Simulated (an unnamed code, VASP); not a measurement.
## PtSeS: VASP beside the unnamed code

```
CELL_PARAMETERS angstrom
3.47734 0.00000 0.00000
-1.73867 3.01146 0.00000
0.00000 0.00000 32.00000
ATOMIC_POSITIONS crystal
Pt 0.00000 0.00000 0.50319
S 0.33333 0.66667 0.54461
Se 0.33333 0.66667 0.45220
```

The cell was built by a generator and needn't be a form met in nature.

Alike in both runs: functional PBE; dispersion D3(BJ); k mesh 15 × 15 × 1; occupations gaussian, width 0.1 eV; no spin polarisation.

The unnamed code relaxed the structure, and its values are those at the end. VASP's run is a single point on that final structure, the one shown.

|  | VASP | unnamed code |
| --- | --- | --- |
| version | VASP 6.6.1 | unnamed code |
| potentials or method | VASP PAW PBE potentials, release 64 (Pt, S, Se) | scalar-relativistic, plane waves, PAW |
| plane-wave cutoff (eV) | 520 | 420 |
| valence electrons in the cell | 22 | 40 |

|  | VASP | unnamed code | unnamed code less VASP |
| --- | --- | --- | --- |
| gap on the k mesh at the Fermi level (eV) | none | none | - |
| rms of the force components (eV/Å) | 0.016 | 0.001 | -0.0145 |
| work function, face that differs most (eV) | 5.03 | 5.05 | +0.015 |

A gap of «none» marks a metal or a gap that the smearing closes. The functional is the same, so the differences come from potentials, cutoffs and numerics. The two sets of potentials don't hold the same shells in valence.

Spin-orbit coupling is left out, which matters for the levels of Pt.
